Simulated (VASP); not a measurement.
# Ir10Se in VASP: single point with RPBE

Aim: the single point of Ir10Se with RPBE.

All numbers are computed with VASP 6.6.1; they aren't measurements. Logs are shortened: lines on timing, memory, paths and dates and some standing lists are left out, and cuts for length are marked.

### Step 1. The cell of the first run

The cell holds a slab with vacuum, 11 atoms: a = 3.840 Å, b = 5.431 Å, c = 24.274 Å, α = 90.00°, β = 90.00°, γ = 90.00°.

### Step 2. Single point, RPBE

File INCAR:

```
SYSTEM = Ir10Se
  PREC = Accurate
  ENCUT = 520
  EDIFF = 1E-7
  ISMEAR = -1
  SIGMA = 0.05
  LREAL = .False.
  LASPH = .True.
  NELM = 80
  ALGO = Normal
  ISIF = 2
  LWAVE = .False.
  LCHARG = .False.
  LDIPOL = .True.
  IDIPOL = 3
  DIPOL = 0.5 0.5 0.478
  GGA = RP
  NBANDS = 59
  KPAR = 4
```

File KPOINTS:

```
regular mesh
0
Gamma
  16 12 1
  0 0 0
```

File POSCAR:

```
Ir10Se
1.0
    3.8400000000      0.0000000000      0.0000000000
    0.0000000000      5.4305800795      0.0000000000
    0.0000000000      0.0000000000     24.2739964731
Ir Se
10 1
Direct
    0.0000000000      0.0000000000      0.3501689559
    0.0000000000      0.5000000000      0.3501689559
    0.5000000000      0.2500000000      0.4060989722
    0.5000000000      0.7500000000      0.4060989722
    0.0000000000      0.0000000000      0.4613690514
    0.0000000000      0.5000000000      0.4605243604
    0.5000000000      0.2504596088      0.5195908585
    0.5000000000      0.7495403912      0.5195908585
    0.0000000000      0.0000000000      0.5758679001
    0.0000000000      0.5000000000      0.5691236841
    0.5000000000      0.0000000000      0.6396528220
```

Potentials or basis: VASP PAW PBE potentials, release 64 (Ir, Se).

The run is started by

```console
$ cat potpaw_PBE.64/Ir/POTCAR potpaw_PBE.64/Se/POTCAR > POTCAR
$ mpirun -np 4 vasp_std > vasp.out
```

OUTCAR:

```text
SYSTEM = Ir10Se
   PREC = Accurate
   ENCUT = 520
   EDIFF = 1E-7
   ISMEAR = -1
   LREAL = .False.
   LASPH = .True.
   NELM = 80
   ISIF = 2
   GGA = RP

 ion  position               nearest neighbor table
   1  0.000  0.000  0.350-   5 2.70   4 2.72   3 2.72   3 2.72   4 2.72   2 2.72   2 2.72
   2  0.000  0.500  0.350-   6 2.68   4 2.72   3 2.72   3 2.72   4 2.72   1 2.72   1 2.72
   3  0.500  0.250  0.406-   6 2.70   6 2.70   5 2.71   5 2.71   1 2.72   2 2.72   1 2.72   2 2.72
                             4 2.72   4 2.72   7 2.75
   4  0.500  0.750  0.406-   6 2.70   6 2.70   5 2.71   5 2.71   1 2.72   2 2.72   1 2.72   2 2.72
                             3 2.72   3 2.72   8 2.75
   5  0.000  0.000  0.461-   1 2.70   3 2.71   4 2.71   3 2.71   4 2.71   6 2.72   6 2.72   8 2.74
                             7 2.74   7 2.74   8 2.74   9 2.78
   6  0.000  0.500  0.461-  10 2.64   2 2.68   4 2.70   3 2.70   3 2.70   4 2.70   5 2.72   5 2.72
                             7 2.75   8 2.75   7 2.75   8 2.75
   7  0.500  0.250  0.520-  10 2.64  10 2.64   8 2.71   8 2.72   9 2.72   9 2.72   5 2.74   5 2.74
                             6 2.75   6 2.75   3 2.75
   8  0.500  0.750  0.520-  10 2.64  10 2.64   7 2.71   7 2.72   9 2.72   9 2.72   5 2.74   5 2.74
                             6 2.75   6 2.75   4 2.75
   9  0.000  0.000  0.576-  11 2.47  11 2.47  10 2.72  10 2.72   7 2.72   7 2.72   8 2.72   8 2.72
                             5 2.78
  10  0.000  0.500  0.569-   6 2.64   7 2.64   8 2.64   7 2.64   8 2.64   9 2.72   9 2.72
  11  0.500  0.000  0.640-   9 2.47   9 2.47

  LATTYP: Found a simple orthorhombic cell.
 ALAT       =     3.8400000000
 B/A-ratio  =     1.4142135624
 C/A-ratio  =     6.3213532482

  Lattice vectors:

 A1 = (   3.8400000000,   0.0000000000,   0.0000000000)
 A2 = (   0.0000000000,   5.4305800795,   0.0000000000)
 A3 = (   0.0000000000,   0.0000000000,  24.2739964731)

Analysis of symmetry for initial positions (statically):
=====================================================================
 Subroutine PRICEL returns:
 Original cell was already a primitive cell.

 Routine SETGRP: Setting up the symmetry group for a
 simple orthorhombic supercell.

 Subroutine GETGRP returns: Found  4 space group operations
 (whereof  4 operations were pure point group operations)
 out of a pool of  8 trial point group operations.

The static configuration has the point symmetry C_2v.

Analysis of symmetry for dynamics (positions and initial velocities):
=====================================================================
 Subroutine PRICEL returns:
 Original cell was already a primitive cell.

 Routine SETGRP: Setting up the symmetry group for a
 simple orthorhombic supercell.

 Subroutine GETGRP returns: Found  4 space group operations
 (whereof  4 operations were pure point group operations)
 out of a pool of  8 trial point group operations.

The dynamic configuration has the point symmetry C_2v.

 Subroutine INISYM returns: Found  4 space group operations
 (whereof  4 operations are pure point group operations),
 and found     1 'primitive' translations

----------------------------------------------------------------------------------------

                                     Primitive cell

  volume of cell :     506.1960

  direct lattice vectors                    reciprocal lattice vectors
     3.840000000  0.000000000  0.000000000     0.260416667  0.000000000  0.000000000
     0.000000000  5.430580080  0.000000000     0.000000000  0.184142391  0.000000000
     0.000000000  0.000000000 24.273996473     0.000000000  0.000000000  0.041196348

  length of vectors
     3.840000000  5.430580080 24.273996473     0.260416667  0.184142391  0.041196348

  position of ions in fractional coordinates (direct lattice)
     0.000000000  0.000000000  0.350168956
     0.000000000  0.500000000  0.350168956
     0.500000000  0.250000000  0.406098972
     0.500000000  0.750000000  0.406098972
     0.000000000  0.000000000  0.461369051
     0.000000000  0.500000000  0.460524360
     0.500000000  0.250459609  0.519590859
     0.500000000  0.749540391  0.519590859
     0.000000000  0.000000000  0.575867900
     0.000000000  0.500000000  0.569123684
     0.500000000  0.000000000  0.639652822

  ion indices of the primitive-cell ions
   primitive index   ion index
                 1           1
[... 25 lines left out ...]

  Length of vectors
     0.016276042  0.015345199  0.041196348

  Shift w.r.t. Gamma in fractional coordinates (k-lattice)
     0.000000000  0.000000000  0.000000000

 Subroutine IBZKPT returns following result:
 ===========================================

 Found     63 irreducible k-points:

 Following reciprocal coordinates:
            Coordinates               Weight
  0.000000  0.000000  0.000000      1.000000
  0.062500  0.000000  0.000000      2.000000
  0.125000  0.000000  0.000000      2.000000
  0.187500  0.000000  0.000000      2.000000
  0.250000  0.000000  0.000000      2.000000
  0.312500  0.000000  0.000000      2.000000
[... 16 lines left out ...]
  0.250000  0.166667  0.000000      4.000000
  0.312500  0.166667  0.000000      4.000000
 [... further k-points ...]
   k-points           NKPTS =     63   k-points in BZ     NKDIM =     63   number of bands    NBANDS=     59
   number of dos      NEDOS =    301   number of ions     NIONS =     11
   total plane-waves  NPLWV = 230400
   dimension x,y,z NGX =    30 NGY =   40 NGZ =  192
   dimension x,y,z NGXF=    60 NGYF=   80 NGZF=  384
   ions per type =              10   1
   NGX,Y,Z   is equivalent  to a cutoff of  12.99, 12.25, 13.15 a.u.
   NGXF,Y,Z  is equivalent  to a cutoff of  25.98, 24.49, 26.30 a.u.
 SYSTEM =  Ir10Se
   PREC   = accura    normal or accurate (medium, high low for compatibility)
   ISTART =      0    job   : 0-new  1-cont  2-samecut
   ICHARG =      2    charge: 1-file 2-atom 10-const
   ISPIN  =      1    spin polarized calculation?
   LNONCOLLINEAR =      F non collinear calculations
   LSORBIT =      F    spin-orbit coupling
   LASPH  =      T    aspherical Exc in radial PAW
   ENCUT  =  520.0 eV  38.22 Ry    6.18 a.u.   7.14 10.10 45.13*2*pi/ulx,y,z
   NELM   =     80;   NELMIN=  2; NELMDL= -5     # of ELM steps
   EDIFF  = 0.1E-06   stopping-criterion for ELM
   LREAL  =      F    real-space projection
   EDIFFG = 0.1E-05   stopping-criterion for IOM
   NSW    =      0    number of steps for IOM
   IBRION =     -1    ionic relax: 0-MD 1-quasi-New 2-CG
   NFREE  =      0    steps in history (QN), initial steepest desc. (CG)
   ISIF   =      2    stress and relaxation
   ISYM   =      2    0-nonsym 1-usesym 2-fastsym
   POTIM  = 0.5000    time-step for ionic-motion
   TEBEG  =    0.0;   TEEND  =   0.0 temperature during run
   PSTRESS=    0.0 pullay stress
   NELECT =      96.0000    total number of electrons
   NUPDOWN=      -1.0000    fix difference up-down
   EMIN   =  10.00;   EMAX   =-10.00  energy-range for DOS
   EFERMI =   0.00;   METHOD = LEGACY
   ISMEAR =    -1;   SIGMA  =   0.05  broadening in eV -4-tet -1-fermi 0-gaus
   EFERMI_NEDOS =   21; number of points for ismear=-14 and -15
   IALGO  =     38    algorithm
   IMIX   =      4    mixing-type and parameters
     AMIX     =   0.40;   BMIX     =  1.00
     AMIX_MAG =   1.60;   BMIX_MAG =  1.00
  volume/ion in A,a.u.               =      46.02       310.54
  Fermi-wavevector in a.u.,A,eV,Ry     =   0.940573  1.777425 12.036759  0.884677
  Thomas-Fermi vector in A             =   2.067998
   LORBIT       =      0    0 simple, 1 ext, 2 COOP (PROOUT), +10 PAW based schemes
   GGA     = RP    functional components
   LHFCALC =     F    Hartree Fock is set to
   AEXX    =    0.0000 exact exchange contribution
   IVDW    =     0    specifies the selected vdW correction
   LEPSILON=     F    determine dielectric tensor
   LRPA    =     F    only Hartree local field effects (RPA)
 non-spin polarized calculation
  energy-cutoff  :      520.00
  volume of cell :      506.20
 maximum number of plane-waves:     13682
 NGX is ok and might be reduce to    30
   NGX = 15   NGY = 21   NGZ = 91

 dipolmoment           0.000000      0.000000      0.000408 electrons x Angstroem

 number of electron      95.9999995 magnetization

 dipolmoment           0.000000      0.000000     -0.000443 electrons x Angstroem

 Free energy of the ion-electron system (eV)
  ---------------------------------------------------
  ext. energy  EPLUGINS =         0.00000000
  ---------------------------------------------------
  free energy    TOTEN  =       -79.64510044 eV

  energy without entropy =      -79.50998030  energy(sigma->0) =      -79.57754037

 E-fermi :  -0.2078     XC(G=0):  -5.2147

 val. band max:       -0.2081121576   @ k =   0.1250   0.3333   0.0000
 cond. band min:      -0.2071653217   @ k =   0.2500   0.3333   0.0000
 fundamental gap:      0.0009468359
 Fermi energy:        -0.2077676971

 k-point     1 :       0.0000    0.0000    0.0000
  band No.  band energies     occupation
      1     -13.5273      2.00000
      2     -10.1666      2.00000
      3      -7.9932      2.00000
      4      -7.4732      2.00000
      5      -7.4090      2.00000
      6      -7.2452      2.00000
[... 1477 lines left out ...]
     58       1.2882      0.00000
     59       1.8532      0.00000

 [... further k-points ...]

------------------------ aborting loop because EDIFF is reached ----------------------------------------

 vacuum level on the upper side and lower side of the slab       (xc-potential included)        -0.095        -0.087

  FORCE on cell =-STRESS in cart. coord.  units (eV):
  Direction    XX          YY          ZZ          XY          YZ          ZX
  --------------------------------------------------------------------------------------
  -------------------------------------------------------------------------------------
  Total       -0.6907724     -2.2112704      0.1537994      0.0000000      0.0000000      0.0000000
  in kB       -2.1863858     -6.9989631      0.4867955      0.0000000      0.0000000      0.0000000
  external PRESSURE =      -2.8995178 kB  Pullay stress =       0.0000000 kB

 VOLUME and BASIS-vectors are now :
 -----------------------------------------------------------------------------
  energy-cutoff  :      520.00
  volume of cell :      506.20
      direct lattice vectors                 reciprocal lattice vectors
     3.840000000  0.000000000  0.000000000     0.260416667  0.000000000  0.000000000
     0.000000000  5.430580080  0.000000000     0.000000000  0.184142391  0.000000000
     0.000000000  0.000000000 24.273996473     0.000000000  0.000000000  0.041196348

 POSITION                                       TOTAL-FORCE (eV/Angst)
 -----------------------------------------------------------------------------------
      0.00000      0.00000      8.50000         0.000000      0.000000      0.946511
      0.00000      2.71529      8.50000         0.000000      0.000000      0.939642
      1.92000      1.35765      9.85765         0.000000     -0.101171     -1.249391
      1.92000      4.07294      9.85765         0.000000      0.101171     -1.249391
      0.00000      0.00000     11.19927         0.000000      0.000000      0.022283
      0.00000      2.71529     11.17877         0.000000      0.000000     -0.033626
      1.92000      1.36014     12.61255         0.000000      0.025003      0.047504
      1.92000      4.07044     12.61255        -0.000000     -0.025003      0.047504
      0.00000      0.00000     13.97862         0.000000      0.000000      0.054800
      0.00000      2.71529     13.81491         0.000000      0.000000      0.201393
      1.92000      0.00000     15.52693         0.000000      0.000000      0.272770
 -----------------------------------------------------------------------------------
    total drift:                                0.000000     -0.000000     -0.000352

  FREE ENERGIE OF THE ION-ELECTRON SYSTEM (eV)
  ---------------------------------------------------
  free  energy   TOTEN  =       -79.6451004419 eV

  energy  without entropy=      -79.5099803012  energy(sigma->0) =      -79.57754037

 vacuum level on the upper side and lower side of the slab         4.576         4.583
```

Run time: 17 min. Hardware: 4 MPI ranks of Intel Xeon 6975P-C (Granite Rapids), shared host; peak memory 1.5 GiB.

Results:

```
Free energy            : -79.6451 eV
Largest force          : 1.253 eV/Å
Band gap on the k mesh : zero (bands 48 and 49 overlap by 0.72 eV)
```

Forces in eV/Å, atoms in the order of the input:
```
Ir   0.000  0.000  0.947
Ir   0.000  0.000  0.940
Ir   0.000 -0.101 -1.249
Ir   0.000  0.101 -1.249
Ir   0.000  0.000  0.022
Ir   0.000  0.000 -0.034
Ir   0.000  0.025  0.048
Ir   0.000 -0.025  0.048
Ir   0.000  0.000  0.055
Ir   0.000  0.000  0.201
Se   0.000  0.000  0.273
```

Caveat: the PAW data sets were made with another functional, which shifts forces and pressure a little; spin-orbit coupling is left out, which moves the levels of the heavy elements.
